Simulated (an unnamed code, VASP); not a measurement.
**MgH5W in VASP and in the unnamed code**

```
Mg H W
1.0
     3.32093    0.00000    0.00000
     0.00000    3.32093    0.00000
     0.00000    0.00000    5.82737
Mg H W
1 5 1
Direct
  0.50000 0.50000 0.00000
  0.00000 0.50000 0.28396
  0.00000 0.50000 0.71604
  0.50000 0.00000 0.28396
  0.50000 0.00000 0.71604
  0.00000 0.00000 0.00000
  0.00000 0.00000 0.50000
```

Change from the starting cell: species swapped into the TlPd5Se type (P4/mmm, No. 123).

Alike in both runs: task relaxation of cell and atoms; functional PBE; k mesh 6 × 6 × 4; occupations gaussian, width 0.1 eV; no spin polarisation.

|  | VASP | unnamed code |
| --- | --- | --- |
| version | VASP 6.6.1 | unnamed code |
| potentials or method | VASP PAW PBE potentials, release 64 (Mg, H, W_sv) | scalar-relativistic, plane waves, PAW |
| plane-wave cutoff (eV) | 600 | 420 |
| valence electrons in the cell | 21 | 29 |

VASP gave:

```
gap on the k mesh at the Fermi level, each at its own relaxed structure (eV) : none
relaxed volume (Å³/atom)                                                     : 7.64
relaxed cell length with the largest relative difference (Å)                 : 2.887
energy change over the relaxation (meV/atom)                                 : -268
```

Question: Estimate the unnamed code's values.

Answer: gap on the k mesh at the Fermi level, each at its own relaxed structure (eV): none; relaxed volume (Å³/atom): 7.65; relaxed cell length with the largest relative difference (Å): 2.888; energy change over the relaxation (meV/atom): -268.

A gap of «none» marks a metal or a gap that the smearing closes. The two sets of potentials don't hold the same shells in valence.

Caveats: the volume moved by over 15 % (VASP). Spin-orbit coupling is left out, which matters for the levels of W.

Run times:

- unnamed code: 17 s of wall time on 1 thread of an Arm Neoverse V2, started by `dft run input.yaml --threads 1 --pin off --max-ram 2048MiB --backend cpu --events-out ev --progress --plain --runs-dir out`.

Each run was timed once on a shared host, so it is rough. The unnamed code's time covers its whole relaxation, of 9 steps. The unnamed code was a development build. These times show the scale of the cost.
